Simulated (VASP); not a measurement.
# GaF: relaxation of cell and atoms with AM05

GaF:

```
CELL_PARAMETERS angstrom
0.00000 2.57696 2.57696
2.57696 0.00000 2.57696
2.57696 2.57696 0.00000
ATOMIC_POSITIONS crystal
Ga 0.25000 0.25000 0.25000
F 0.00000 0.00000 0.00000
```

The cell was built by a generator and needn't be a form met in nature.

```yaml
Program: VASP 6.6.1
Task: relaxation of cell and atoms
Functional: AM05
Potentials_or_basis: VASP PAW PBE potentials, release 64 (Ga_d, F)
Cutoff: 600 eV
k_mesh: 9 × 9 × 9
Occupations: fermi-dirac, width 0.05 eV
Spin: no spin polarisation
Further_INCAR_settings: ALGO = Normal; EDIFF = 1e-07; IBRION = 2; EDIFFG = -0.01; NSW = 60; ISIF = 3
```

The relaxed volume is 22.04 Å³/atom. The relaxed cell is a = 3.965 Å, b = 3.965 Å, c = 3.965 Å, α = 60.00°, β = 60.00°, γ = 60.00°. The space group after relaxing (to 0.05 Å) is F-43m (No. 216) and the energy gained by relaxing is 149.8 meV/atom. The ionic steps are 4, the pressure after relaxing is -0.1 GPa and the band gap on the k mesh is 2.26 eV, indirect (least direct gap 2.27 eV).

The path:
```tsv
step	energy change (eV)	largest force (eV/Å)	pressure (GPa)	volume (Å³)
1	0.0000	0.0000	11.98	34.23
2	-0.2773	0.0000	2.43	40.96
3	-0.2960	0.0000	-0.86	45.34
4	-0.2996	0.0000	-0.06	44.08
```

Final structure:
```cif
data_structure
_symmetry_space_group_name_H-M 'P 1'
_symmetry_Int_Tables_number 1
_cell_length_a 3.9650
_cell_length_b 3.9650
_cell_length_c 3.9650
_cell_angle_alpha 60.000
_cell_angle_beta 60.000
_cell_angle_gamma 60.000
_cell_volume 44.08
loop_
_atom_site_label
_atom_site_type_symbol
_atom_site_fract_x
_atom_site_fract_y
_atom_site_fract_z
_atom_site_occupancy
Ga1 Ga 0.25000 0.25000 0.25000 1
F1 F 0.00000 0.00000 0.00000 1
```

Levels at points of the mesh, in eV from the valence-band top:
| k point | band 6 | band 7 | band 8 | band 9 | band 10 | band 11 | band 12 | band 13 | band 14 |
| --- | --- | --- | --- | --- | --- | --- | --- | --- | --- |
| (0.00, 0.00, 0.00) | -13.53 | -4.09 | -3.57 | -3.57 | -3.57 | 6.56 | 6.56 | 6.56 | 10.21 |

It took 2.6 min on 1 thread of Intel(R) Xeon(R) Platinum 8175M CPU @ 2.50GHz (Skylake/Cascade Lake) (shared host), peak memory 0.18 GiB.

Caveat: the volume moved by over 15 % at a fixed basis, so the end points are rough; the PAW data sets were made with another functional, which shifts forces and pressure a little; an odd mesh through Γ misses points on the zone boundary, where band edges often lie.
